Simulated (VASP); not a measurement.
A convergence study with VASP on SnTe (rock salt): a few settings are varied, all else stays as given below, so the limit is that of these other settings. The cell's lengths are 1 % over those of the tabulated start and one atom is moved, so it is off equilibrium.

```xyz
2
Lattice="0.0000 3.1916 3.1916 3.1916 0.0000 3.1916 3.1916 3.1916 0.0000" Properties=species:S:1:pos:R:3 pbc="T T T"
Sn     0.0000     0.0000     0.0000
Te     3.2522     3.1916     3.1916
```

These are PBE GGA, VASP's PBE PAW potentials (set 64) (plane waves; VASP) values and carry that method's errors. The last row used: 900 eV cut-off, 6×6×6 Γ-centred mesh, Gaussian smearing of 0.050 eV, potentials Sn_d Te_GW.

Unless said otherwise, spin-orbit coupling is left out, though it shifts the bands of the heavy elements here. Gaps are read on the run's mesh, which can miss a band edge. Energies of different potentials or hybrids have different zeros.

```csv
setting,E (eV/atom),pressure (GPa),largest force (eV/Å),gap on the mesh (eV),plane waves
"ENCUT = 300, POTCAR Sn_d Te",-3.7820,0.37,0.046,0.145,778
"ENCUT = 400, POTCAR Sn_d Te",-3.7825,0.53,0.046,0.145,1243
"ENCUT = 520, POTCAR Sn_d Te",-3.7825,?,0.046,0.145,1807
"ENCUT = 700, POTCAR Sn_d Te",-3.7826,0.57,0.046,0.145,2764
"ENCUT = 900, POTCAR Sn_d Te",-3.7825,0.57,0.046,0.145,4002
"ENCUT = 300, POTCAR Sn Te",-3.7806,0.46,0.045,0.147,778
"ENCUT = 400, POTCAR Sn Te",-3.7806,0.46,0.045,0.147,1243
"ENCUT = 520, POTCAR Sn Te",-3.7807,0.47,0.045,0.147,1807
"ENCUT = 700, POTCAR Sn Te",-3.7807,0.47,0.045,0.147,2764
"ENCUT = 900, POTCAR Sn Te",-3.7807,0.47,0.045,0.147,4002
"ENCUT = 300, POTCAR Sn_d Te_GW",-3.7848,0.32,0.047,0.145,778
"ENCUT = 400, POTCAR Sn_d Te_GW",-3.7852,0.48,0.046,0.145,1243
"ENCUT = 520, POTCAR Sn_d Te_GW",-3.7852,0.49,0.046,0.145,1807
"ENCUT = 700, POTCAR Sn_d Te_GW",-3.7852,0.52,0.047,0.145,2764
"ENCUT = 900, POTCAR Sn_d Te_GW",-3.7854,0.46,0.047,0.145,4002
```

Question: Complete the blanks.

Answer: 
- ENCUT = 520, POTCAR Sn_d Te, pressure (GPa): 0.55

Left out are rungs that failed or repeat a setting and relaxations that didn't move; long series are thinned to 24 rows.

The compound is SnTe in the rock salt structure, which distorts at low temperature. The cell was not relaxed at this level, it is distorted from the ideal structure.
